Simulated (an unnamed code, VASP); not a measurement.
# ZnS in two plane-wave programs

Aim: how closely do two programs agree when they are given the same cell, functional and k mesh? The cell is taken from a series of runs on this material, whose earlier steps may have relaxed, scaled, displaced or heated it; both programs get it as it stands.

Program: the unnamed code. Level of theory: plane waves, with VASP 6.6.1 beside it; r2SCAN. Results are calculated unless marked as measured.

### 1. Starting point

Symmetry: F-43m, No. 216, cubic system. The conventional cell has a = 5.402 Å, b = 5.402 Å, c = 5.402 Å, α = 90.00°, β = 90.00°, γ = 90.00°. Nearest to Zn lie 4 S at 2.34 Å. Nearest to S lie 4 Zn at 2.34 Å. Farther neighbours and most contacts between anions are not listed.

### 2. The unnamed code: relaxation of cell and atoms, r2SCAN, pair 1

The unnamed code runs on its PAW soft_1 files.

The relaxed volume is the usual yardstick between codes: in a stiff, nearly cubic crystal its relative difference is about their pressure difference at one cell divided by the bulk modulus.

Input file input.yaml:

```yaml
crystal:
  lattice:
    - [0.0, 2.7011479, 2.7011479]
    - [2.7011479, 0.0, 2.7011479]
    - [2.7011479, 2.7011479, 0.0]
  atoms:
    - { symbol: Zn, position: [0.0, 0.0, 0.0] }
    - { symbol: S, position: [0.75, 0.75, 0.75] }
kpoints:
  mp_grid: { grid: [11, 11, 11] }
scf:
  occupations: { method: fermi_dirac, width: 0.02 }
hamiltonian:
  xc: r2scan
  pseudopotentials: { kind: paw, paw: { folder: soft_1 } }
basis:
  ecutwfc: 600
output:
  forces: true
  stress: true
relax:
  f_tol: 0.005
  max_steps: 70
  cell: { stress_tol: 0.02, p_target: 0 }
```

Run with:

```console
> dft run input.yaml --threads 4 --pin off --max-ram 10240MiB --backend cpu --events-out ev --progress --plain --runs-dir out
```

Numbers of over 12 decimals in the logs are rounded to 6 here.

The log of the run:

```text
Engine: dft, aarch64-unknown-linux-gnu
Pseudopotentials: kind: paw
Pseudopotential: Zn, paw, valence charge 12, recommended cutoff 500 eV (meta_gga), soft_1/Zn.paw
Pseudopotential: S, paw, valence charge 6, recommended cutoff 500 eV (meta_gga), soft_1/S.paw
Functional definition: r2SCAN
  parameter k0 = 0.174
  parameter k1 = 0.065
  parameter a1 = 4.9479
  exchange = r2scan_x(k0 = k0, k1 = k1, a1 = a1)
  correlation = r2scan_c
Crystal: 2 atoms, lattice volume = 39.416 Å³
Basis set: ecut = 600 eV, 1363 PW (Γ), exchange–correlation on 128×128×128 points (64 copies of the dense FFT grid, shifted against one another)
Bands: 13, of which v1, the nominal top of the filled ones, is band 9 counted from 1 (8 counted from 0)
Symmetry: 24 space group operations
Space group: F-43m (ITA 216), of the structure as read, at distance tolerance 3.4e-5 Å
k-points: 56 of 1331 (time reversal used)
Non-local potential: Zn, projectors of the file, l = 0: 2, l = 1: 2, l = 2: 3, l = 3: 1
Non-local potential: S, projectors of the file, l = 0: 2, l = 1: 2, l = 2: 1
PAW form: soft (Blöchl's): semilocal exchange-correlation on the pseudo side does not see the compensation charge
PAW frozen core: Zn, regenerated for the run's functional (the file was generated under x = pbe(κ = 0.804, μ = 0.219515), c = pbe(β = 0.066725))
PAW frozen core: S, regenerated for the run's functional (the file was generated under x = pbe(κ = 0.804, μ = 0.219515), c = pbe(β = 0.066725))
PAW one-centre angular grid: Zn, 590 points (default); XC on 160 Gauss nodes
PAW one-centre angular grid: S, 302 points (default); XC on 160 Gauss nodes
Initial density: superposition of atomic densities (chi_scale 0.1, normalization cell, long waves kept (reshape's long-wave potential 0.00 eV rms))
Initial wavefunctions: pseudopotential atomic-orbital guess
Functional: x = r2scan, c = r2scan; τ floored in thin density (d = 2e-4 eV/Å³)
SCF iter   1: F=—  HF=-4233.506377 eV  |F-HF|=—  |Δ(HF+E_count)|=         —  Δρ=5.38e-2  dr2=5.97e-1  dr2_τ=1.38e-2  ethr=3.10e-3  ⟨swp⟩=6.6  Hψ=5389  notcnv=0
preconditioner: auto → none  [insulator: Δε(μ)=2.749 eV  Ē_g=13.395 eV  σ=0.020 eV  W_gap=1.00  n_scr=14 (ndim 8)  ℏωp=25.1 eV  f_vac=0.000  D(μ)=0.00/eV (n_scr^D=0)  ε∞_Penn≈4.5]
SCF iter   2: F=—  HF=-4233.461467 eV  |F-HF|=—  |Δ(HF+E_count)|=   4.49e-2  Δρ=1.57e-2  dr2=6.28e-2  dr2_τ=1.40e-3  ethr=3.10e-3  ⟨swp⟩=2.0  Hψ=1848  notcnv=0
SCF iter   3: F=—  HF=-4233.455298 eV  |F-HF|=—  |Δ(HF+E_count)|=   6.17e-3  Δρ=1.31e-2  dr2=3.11e-2  dr2_τ=4.42e-4  ethr=3.49e-4  ⟨swp⟩=2.0  Hψ=1848  notcnv=0
SCF iter   4: F=—  HF=-4233.453171 eV  |F-HF|=—  |Δ(HF+E_count)|=   2.13e-3  Δρ=1.99e-3  dr2=9.89e-4  dr2_τ=7.75e-5  ethr=1.73e-4  ⟨swp⟩=2.0  Hψ=1395  notcnv=0
SCF iter   5: F=—  HF=-4233.453348 eV  |F-HF|=—  |Δ(HF+E_count)|=   1.76e-4  Δρ=5.70e-4  dr2=7.25e-5  dr2_τ=2.33e-6  ethr=5.50e-6  ⟨swp⟩=2.4  Hψ=1704  notcnv=0
SCF iter   6: F=—  HF=-4233.453365 eV  |F-HF|=—  |Δ(HF+E_count)|=   1.72e-5  Δρ=3.70e-5  dr2=6.93e-7  dr2_τ=2.03e-8  ethr=4.03e-7  ⟨swp⟩=2.0  Hψ=1234  notcnv=0
SCF iter   7: F=-4233.453365 eV  HF=-4233.453365 eV  |F-HF|=1.07e-8  |Δ(HF+E_count)|=   8.32e-8  Δρ=1.07e-5  dr2=2.53e-8  dr2_τ=8.11e-10  ethr=5.56e-10  ⟨swp⟩=5.7  Hψ=3021  notcnv=0
SCF 1 converged in 7 iterations: F = -4233.453365 eV  dr2 = 2.53e-8
  greatest PAW one-centre occupation: 0.983 electrons in one spin orbital (limit 2), on the Zn atom at site 0 (counted from 0), in its partial waves of l = 2
relax step   1: F+E_penalty+E_count = -4233.45336469 eV  Δ(F+E_penalty+E_count) = +0.000e0 eV  max|allowed force component| = 1.665e-16 eV/Å  Δτ_max = 0.0000 Å  P = -0.516 GPa  Ω = 39.416 Å³  (7 SCF iters, dr2 threshold 1.00e-7 eV, accepted)
[...]
relax step   2: F+E_penalty+E_count = -4233.45372954 eV  Δ(F+E_penalty+E_count) = -3.648e-4 eV  max|allowed force component| = 7.401e-17 eV/Å  Δτ_max = 0.0000 Å  P = -0.211 GPa  Ω = 39.259 Å³  energy of the carried Pulay correction = +8.795e-6 eV  (4 SCF iters, dr2 threshold 2.00e-7 eV, accepted)
[...]
relax step   3: F+E_penalty+E_count = -4233.45380568 eV  Δ(F+E_penalty+E_count) = -7.614e-5 eV  max|allowed force component| = 7.864e-17 eV/Å  Δτ_max = 0.0000 Å  P = +0.002 GPa  Ω = 39.152 Å³  energy of the carried Pulay correction = +1.484e-5 eV  (4 SCF iters, dr2 threshold 1.11e-7 eV, accepted)
[...]
relax step   4: F+E_penalty+E_count = -4233.45378985 eV  Δ(F+E_penalty+E_count) = +1.583e-5 eV  max|allowed force component| = 8.327e-17 eV/Å  Δτ_max = 0.0000 Å  P = +0.002 GPa  Ω = 39.152 Å³  stress off target by 2.12e-3 GPa  SCF on the basis re-selected at this cell (its energy is not comparable with the rows above)  (5 SCF iters)
basis re-selected at this cell: Δ(F+E_penalty+E_count) = +1.583e-5 eV, ΔP = -0.000 GPa vs the last step (what re-selecting the basis moved, of the pressure what is left beyond the Pulay correction that the steps carried, after the strain that the cell walked since its last selection, with what the two solves' SCF thresholds leave and, on support functions, any second-order correction that the steps lacked; it is no m [...]
SCF converged after 5 iterations
Free energy (F): -4233.453790 eV
Harris-Foulkes:  -4233.453790 eV  (|F-HF|=9.09e-13)
Internal energy: -4233.453790 eV  (E = F + TS)
E sigma→0 (E₀):  -4233.453790 eV
Fermi energy:    6.951789 eV
--- Per-component energies (eV) ---
  E_band       = -1.602252
  E_kinetic    = 251.750864
  E_local      = -2269.825763  (includes V_loc(G=0)·N_el)
  E_nonlocal   = 861.032865
  E_hartree    = 867.894960
  E_xc         = -153.900887
  E_vxc        = -140.413711  (∫ρ·V_xc dr)
  E_paw        = -2533.524817  (= ΣΔE_a)
  E_vpaw       = -446.751858  (= ΣTr[D̂ρ^β])
  E_aug_tail   = 0.000013  (compensation charges beyond the density's cutoff)
  E_vtau       = 6.815391  (kinetic-family band-sum trace: ∫τ·v_τ [+ j·A + Jᵃ·Aᵃ] dr)
  E_ewald      = -1256.588644
  E_core_change = -0.292384  (= ΣΔE_core)
  E_smearing   = -0.000000  (= −TS)
  E_closure    = 0.000000  (closes the sum)
  Σ components = -4233.453790   (vs F -4233.453790, Δ=0.00e0)
--- Forces (eV/Å), atoms counted from 1 ---
  atom   1  Zn     0.00000000     0.00000000     0.00000000
  atom   2  S     -0.00000000    -0.00000000    -0.00000000
  max |Σ_I F_I| component: 3.70e-17 eV/Å
--- Stress (GPa, compression-positive) ---
        0.002122      -0.000000      -0.000000
       -0.000000       0.002122       0.000000
       -0.000000       0.000000       0.002122
  P = ⅓ Tr σ = 0.0021 GPa (0.021 kbar)
--- Relaxed structure (3 steps of the walk, 3 accepted, 1 SCFs on fresh bases) ---
  F+E_penalty+E_count = -4233.45378985 eV   max|allowed force component| = 8.327e-17 eV/Å   (the final SCF, on the basis selected at the relaxed cell)
  cell:  # Å, volume = 39.1520 Å³
    - [0, 2.695099, 2.695099]
    - [2.695099, 0, 2.695099]
    - [2.695099, 2.695099, 0]
  atoms:
    - { symbol: Zn, position: [0, 0, 0] }
    - { symbol: S, position: [0.75, 0.75, 0.75] }
```

Together with a second run for the bands and any earlier pass of the relaxation (not shown), it took 23 s on 4 threads of Arm Neoverse N1, shared host.

### 3. VASP: relaxation of cell and atoms, r2SCAN, pair 1

The same cell, functional, mesh and smearing now go to VASP, with its own data sets.

Lines of VASP's logs that name or quote its potential files are left out.

Input file INCAR:

```
SYSTEM = ZnS
PREC = Accurate
ENCUT = 550
EDIFF = 1E-07
NELM = 120
ISMEAR = -1
SIGMA = 0.02
LREAL = .FALSE.
ALGO = Normal
METAGGA = R2SCAN
LASPH = .TRUE.
NBANDS = 15
LORBIT = 11
LWAVE = .FALSE.
LCHARG = .FALSE.
ISIF = 3
IBRION = 2
NSW = 80
EDIFFG = -0.005
GGA_COMPAT = .FALSE.
NELMIN = 4
EFERMI = MIDGAP
LMIXTAU = .TRUE.
KPAR = 2
```

Input file POSCAR:

```
ZnS
1.0
    0.0000000000      2.7011479000      2.7011479000
    2.7011479000      0.0000000000      2.7011479000
    2.7011479000      2.7011479000      0.0000000000
Zn S
1 1
Direct
    0.0000000000      0.0000000000      0.0000000000
    0.7500000000      0.7500000000      0.7500000000
```

Input file KPOINTS:

```
Automatic mesh
0
Gamma
11 11 11
0 0 0
```

Potentials, in the order of the species: Zn and S (PBE family, release 64).

Run with:

```console
> mpirun -np 2 vasp_std
```

The log of the run:

```text
[banner, memory and clock lines left out]
running    2 mpi-ranks, on    1 nodes
 distrk:  each k-point on    1 cores,    2 groups
 distr:  one band on    1 cores,    1 groups

 POSCAR found type information on POSCAR ZnS
 POSCAR found :  2 types and       2 ions
|                                                                             |
|               ----> ADVICE to this user running VASP <----                  |
|                                                                             |
|     You enforced a specific xc type in the INCAR file but a different       |
|     [... a line on the potential file left out ...]
|     I HOPE YOU KNOW WHAT YOU ARE DOING!                                     |
|                                                                             |

 LDA part: xc-table for (None), standard interpolation
 POSCAR, INCAR and KPOINTS ok, starting setup
 FFT: planning ... GRIDC
 FFT: planning ... GRID_SOFT
 FFT: planning ... GRID
 WAVECAR not read
 entering main loop
       N       E                     dE             d eps       ncg     rms          rms(c)
DAV:   1     0.787231048817E+02    0.78723E+02   -0.94029E+03  1680   0.153E+03
DAV:   2    -0.156542991000E+02   -0.94377E+02   -0.89097E+02  1855   0.283E+02
DAV:   3    -0.218742644889E+02   -0.62200E+01   -0.61924E+01  2114   0.710E+01
DAV:   4    -0.219404521876E+02   -0.66188E-01   -0.66173E-01  1974   0.752E+00
DAV:   5    -0.219412501720E+02   -0.79798E-03   -0.79795E-03  2184   0.797E-01    0.713E+00
DAV:   6    -0.188548918948E+02    0.30864E+01   -0.17782E+00  1862   0.423E+01    0.658E+00
DAV:   7    -0.187876383181E+02    0.67254E-01   -0.57462E-01  1827   0.142E+01    0.344E+00
DAV:   8    -0.188436389510E+02   -0.56001E-01   -0.13144E-01  1694   0.457E+00    0.151E+00
DAV:   9    -0.188305164068E+02    0.13123E-01   -0.12979E-01  1708   0.365E+00    0.378E-01
DAV:  10    -0.188545320120E+02   -0.24016E-01   -0.48315E-02  1680   0.214E+00    0.159E-01
DAV:  11    -0.188656845542E+02   -0.11153E-01   -0.46475E-03  1799   0.778E-01    0.591E-02
DAV:  12    -0.188479167079E+02    0.17768E-01   -0.59944E-03  1680   0.869E-01    0.105E-01
DAV:  13    -0.188659139533E+02   -0.17997E-01   -0.43287E-03  1680   0.675E-01    0.207E-02
DAV:  14    -0.188660197808E+02   -0.10583E-03   -0.74723E-05  2156   0.876E-02    0.816E-03
DAV:  15    -0.188660189904E+02    0.79039E-06   -0.24894E-06  1911   0.175E-02    0.597E-03
DAV:  16    -0.188660227424E+02   -0.37520E-05   -0.15716E-06  1988   0.260E-02    0.381E-03
DAV:  17    -0.188660236861E+02   -0.94370E-06   -0.62987E-07  1764   0.826E-03    0.260E-03
DAV:  18    -0.188660237424E+02   -0.56222E-07   -0.85357E-08  1386   0.515E-03
   1 F= -.18866024E+02 E0= -.18866024E+02  d E =-.188660E+02
[...]
2 F= -.18866629E+02 E0= -.18866629E+02  d E =-.604815E-03
[...]
3 F= -.18866656E+02 E0= -.18866656E+02  d E =-.631870E-03
 curvature:  -0.32 expect dE=-0.718E-05 dE for cont linesearch -0.718E-05
 ZBRENT: interpolating
 opt :   0.7233  next Energy=   -18.866664 (dE=-0.640E-03)
 bond charge predicted
       N       E                     dE             d eps       ncg     rms          rms(c)
DAV:   1    -0.188668172574E+02   -0.16162E-03   -0.17725E-03  2002   0.946E-01    0.904E-02
DAV:   2    -0.188666502742E+02    0.16698E-03   -0.37958E-04  2072   0.592E-01    0.363E-02
DAV:   3    -0.188666411398E+02    0.91344E-05   -0.12975E-05  1771   0.355E-02    0.171E-02
DAV:   4    -0.188666405226E+02    0.61718E-06   -0.12104E-05  1960   0.410E-02    0.815E-03
DAV:   5    -0.188666426698E+02   -0.21471E-05   -0.17868E-06  1715   0.151E-02    0.686E-03
DAV:   6    -0.188666451938E+02   -0.25240E-05   -0.12804E-06  2225   0.114E-02    0.316E-03
DAV:   7    -0.188666452414E+02   -0.47635E-07   -0.41515E-07  1736   0.608E-03
   4 F= -.18866645E+02 E0= -.18866645E+02  d E =-.621499E-03
 curvature:  -0.36 expect dE=-0.221E-06 dE for cont linesearch -0.221E-06
 trial: gam= 0.00000 g(F)=  0.456E-46 g(S)=  0.611E-06 ort =-0.285E-04 (trialstep = 0.945E+00)
 search vector abs. value=  0.611E-06
 reached required accuracy - stopping structural energy minimisation
```

Parts of OUTCAR (step 3):

```text
ion  position               nearest neighbor table
   1  0.000  0.000  0.000-   2 2.34   2 2.34   2 2.34   2 2.34
   2  0.750  0.750  0.750-   1 2.34   1 2.34   1 2.34   1 2.34

  LATTYP: Found a face centered cubic cell.
 ALAT       =     5.4022958000

 Subroutine GETGRP returns: Found 24 space group operations
 (whereof 24 operations were pure point group operations)

The static configuration has the point symmetry T_d .

 Found     56 irreducible k-points:

   k-points           NKPTS =     56   k-points in BZ     NKDIM =     56   number of bands    NBANDS=     15

   dimension x,y,z NGX =    30 NGY =   30 NGZ =   30
   dimension x,y,z NGXF=    60 NGYF=   60 NGZF=   60

   ENCUT  =  550.0 eV  40.42 Ry    6.36 a.u.   7.30  7.30  7.30*2*pi/ulx,y,z

   NELECT =      18.0000    total number of electrons

 k-points in reciprocal lattice and weights: Automatic mesh
   0.00000000  0.00000000  0.00000000       0.001
   0.09090909  0.00000000  0.00000000       0.006
   0.18181818  0.00000000  0.00000000       0.006
   0.27272727  0.00000000  0.00000000       0.006
   0.36363636  0.00000000  0.00000000       0.006
   0.45454545  0.00000000  0.00000000       0.006
   0.09090909  0.09090909  0.00000000       0.005
   0.18181818  0.09090909  0.00000000       0.018
   0.27272727  0.09090909  0.00000000       0.018
[...]
-0.36363636  0.45454545  0.18181818       0.018
  -0.27272727  0.45454545  0.18181818       0.018

 average (electrostatic) potential at core
       1 -41.7226       2 -91.5530

 E-fermi :   3.2627

 k-point     1 :       0.0000    0.0000    0.0000
  band No.  band energies     occupation
    ...
      5      -4.0691      2.00000
      6      -4.0691      2.00000
      7       1.9063      2.00000
      8       1.9063      2.00000
      9       1.9063      2.00000
     10       4.6190      0.00000
     11       8.8031      0.00000
     12       8.8031      0.00000
     13       8.8031      0.00000
     14      14.2197      0.00000
    ...

 k-point     2 :       0.0909    0.0000    0.0000
  band No.  band energies     occupation
    ...
      5      -4.0702      2.00000
      6      -4.0702      2.00000
      7       1.2543      2.00000
      8       1.8225      2.00000
      9       1.8225      2.00000
     10       5.1226      0.00000
     11       8.7182      0.00000
     12       8.9531      0.00000
     13       8.9531      0.00000
     14      13.8216      0.00000
    ...

 k-point     3 :       0.1818    0.0000    0.0000
  band No.  band energies     occupation
    ...
      5      -4.0708      2.00000
      6      -4.0708      2.00000
      7       0.0128      2.00000
      8       1.6115      2.00000
      9       1.6115      2.00000
     10       5.7785      0.00000
     11       8.8573      0.00000
     12       9.2739      0.00000
     13       9.2739      0.00000
     14      13.3617      0.00000
    ...

  Total        0.0029066      0.0029066      0.0029066      0.0000000      0.0000000      0.0000000
  in kB        0.1189885      0.1189885      0.1189885      0.0000000      0.0000000      0.0000000
  external PRESSURE =       0.1189885 kB  Pullay stress =       0.0000000 kB

  energy-cutoff  :      550.00
  volume of cell :       39.14
      direct lattice vectors                 reciprocal lattice vectors
     0.000000000  2.694760630  2.694760630    -0.185545237  0.185545237  0.185545237
     2.694760630  0.000000000  2.694760630     0.185545237 -0.185545237  0.185545237
     2.694760630  2.694760630  0.000000000     0.185545237  0.185545237 -0.185545237

 POSITION                                       TOTAL-FORCE (eV/Angst)
 -----------------------------------------------------------------------------------
      0.00000      0.00000      0.00000        -0.000000     -0.000000     -0.000000
      4.04214      4.04214      4.04214         0.000000      0.000000      0.000000
 -----------------------------------------------------------------------------------
    total drift:                                0.000001      0.000001      0.000001

  FREE ENERGIE OF THE ION-ELECTRON SYSTEM (eV)
  ---------------------------------------------------
  free  energy   TOTEN  =       -18.8666452414 eV

  energy  without entropy=      -18.8666452414  energy(sigma->0) =      -18.86664524

 reached required accuracy - stopping structural energy minimisation

 total charge
# of ion       s       p       d       tot
------------------------------------------
    1        0.503   0.481   9.818  10.802
    2        1.303   2.469   0.000   3.771
--------------------------------------------------
tot          1.805   2.950   9.818  14.574

[... 3 further parts left out ...]
```

The run keeps the 24 symmetry operations of its start, so it cannot find a distortion of lower symmetry.

### 4. Side by side

Known differences besides the potentials themselves: VASP keeps PBE cores, the unnamed code makes them for the functional; the cutoff is 600 eV in the unnamed code and 550 eV in VASP; the unnamed code adds a Pulay correction to the stress that steers its cell, VASP none. Total energies have different zeros and are not compared.

Compared:

```
                                         quantity  unnamed  VASP  difference
                                      volume (Å³)   39.15  39.14     +0.04 %
edge a after relaxation, in the typed setting (Å)   3.811  3.811     +0.01 %
```

(Part 1 of 2 ends here.)

[Lines on the potential files, build, host, timing and source positions are cut from VASP's logs without a mark.]

[Logs are printed without paths, hosts, clocks, repeated set-up lines and the standing remarks that a program may print on its own settings, such as how far it seeks lower states.]

[Hosts, paths, dates, database ids (printed as entryN), source tags and the programs' standing remarks are cut or masked in the printed files.]

[VASP runs that did not converge can be left out without a line of their own.]
